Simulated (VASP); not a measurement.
Level of theory: HSE06 screened hybrid (exact exchange on a k-mesh reduced by 3x3x1), VASP's PBE PAW potentials (set 64) (plane waves; VASP).

VASP input:

### POSCAR
```
ZrSe2 monolayer
1
    3.7997010113     0.0000000000     0.0000000000
   -1.8998505057     3.2906377648     0.0000000000
    0.0000000000     0.0000000000    21.0799038256
Se Zr
2 1
Direct
  0.6666670000   0.3333330000   0.4247682991
  0.3333330000   0.6666670000   0.5752317009
  0.0000000000   0.0000000000   0.5000000000
```

### KPOINTS
```
kpoints
0
Gamma
12 12 1
0 0 0
```

INCAR:
```
SYSTEM = ZrSe2 monolayer
PREC = Normal
ENCUT = 400
EDIFF = 1E-5
NELM = 50
ALGO = Normal
LREAL = .FALSE.
LASPH = .TRUE.
ISMEAR = 0
SIGMA = 0.05
GGA = PE
LMAXMIX = 4
LWAVE = .FALSE.
LCHARG = .FALSE.
NELMIN = 4
HFSCREEN = 0.2
AEXX = 0.25
LHFCALC = .TRUE.
PRECFOCK = Fast
ISYM = 3
ISIF = 0
LVHAR = .TRUE.
NKREDX = 3
NKREDY = 3
```

POTCAR, in this order: Se Zr_sv (PBE.64 set). Program: vasp_std. Read from the step before: WAVECAR.

Output of the run:

OSZICAR:
```
       N       E                     dE             d eps       ncg     rms          rms(c)
DAV:   1    -0.234594745428E+02   -0.23459E+02   -0.13469E+00   648   0.695E+00    0.287E+00
DAV:   2    -0.234238435166E+02    0.35631E-01   -0.95931E-02   656   0.242E+00    0.180E+00
DAV:   3    -0.234206743179E+02    0.31692E-02   -0.68233E-02   720   0.133E+00    0.108E+00
DAV:   4    -0.234218122592E+02   -0.11379E-02   -0.46260E-03   896   0.422E-01    0.594E-01
DAV:   5    -0.234211534377E+02    0.65882E-03   -0.22142E-03   712   0.267E-01    0.296E-01
DAV:   6    -0.234212285511E+02   -0.75113E-04   -0.65024E-04   728   0.130E-01    0.145E-01
DAV:   7    -0.234212251079E+02    0.34432E-05   -0.41720E-05   656   0.454E-02
   1 F= -.23421225E+02 E0= -.23421225E+02  d E =-.566127E-17
```

File OUTCAR:
```
------------------------ aborting loop because EDIFF is reached ----------------------------------------
  volume of cell :      263.57
      direct lattice vectors                 reciprocal lattice vectors
     3.799701011  0.000000000  0.000000000     0.263178602  0.151946229  0.000000000
    -1.899850506  3.290637765  0.000000000     0.000000000  0.303892458  0.000000000
     0.000000000  0.000000000 21.079903826     0.000000000  0.000000000  0.047438547
  FREE ENERGIE OF THE ION-ELECTRON SYSTEM (eV)
  ---------------------------------------------------
  free  energy   TOTEN  =       -23.4212251079 eV

  energy  without entropy=      -23.4212251079  energy(sigma->0) =      -23.42122511

  exchange ACFDT corr.  =         0.00000000  see jH, gK, PRB 81, 115126
```
(Selected blocks of OUTCAR.)

OUTCAR:
```
 val. band max:       -3.2881699165   @ k =   0.0000   0.0000   0.0000

 cond. band min:      -2.0391810747   @ k =   0.5000   0.0000   0.0000


 Fermi energy:        -3.0059181359

 k-point     1 :       0.0000    0.0000    0.0000
  band No.  band energies     occupation
      1     -56.2608      2.00000
      2     -32.8856      2.00000
      3     -32.7670      2.00000
      4     -32.7670      2.00000
      5     -17.4411      2.00000
      6     -16.4438      2.00000
      7      -7.6790      2.00000
      8      -6.0291      2.00000
      9      -6.0291      2.00000
     10      -4.4540      2.00000
     11      -3.2882      2.00000
     12      -3.2882      2.00000
     13      -1.3042      0.00000
     14      -1.3042      0.00000
     15      -0.6501      0.00000
     16       2.0961      0.00000

 k-point     2 :       0.0833    0.0000    0.0000
  band No.  band energies     occupation
      1     -56.2656      2.00000
      2     -32.8936      2.00000
      3     -32.7857      2.00000
      4     -32.7781      2.00000
      5     -17.3652      2.00000
      6     -16.4321      2.00000
      7      -7.5856      2.00000
      8      -6.2329      2.00000
      9      -5.9884      2.00000
     10      -4.2608      2.00000
     11      -3.8391      2.00000
     12      -3.5137      2.00000
     13      -1.2461      0.00000
     14      -1.0732      0.00000
     15      -0.5130      0.00000
     16       1.6181      0.00000

 k-point     3 :       0.1667    0.0000    0.0000
  band No.  band energies     occupation
      1     -56.2632      2.00000
      2     -32.8853      2.00000
      3     -32.8249      2.00000
      4     -32.7868      2.00000
      5     -17.1764      2.00000
      6     -16.4247      2.00000
      7      -7.3287      2.00000
      8      -6.6138      2.00000
      9      -5.9073      2.00000
     10      -4.9138      2.00000
     11      -4.0268      2.00000
     12      -3.9297      2.00000
     13      -1.3665      0.00000
...
```

Exact exchange is summed on a reduced mesh (NKRED).

The cell is a sheet with vacuum, built from ZrSe2 (1T layered). The cell's shape comes from a PBE relaxation.
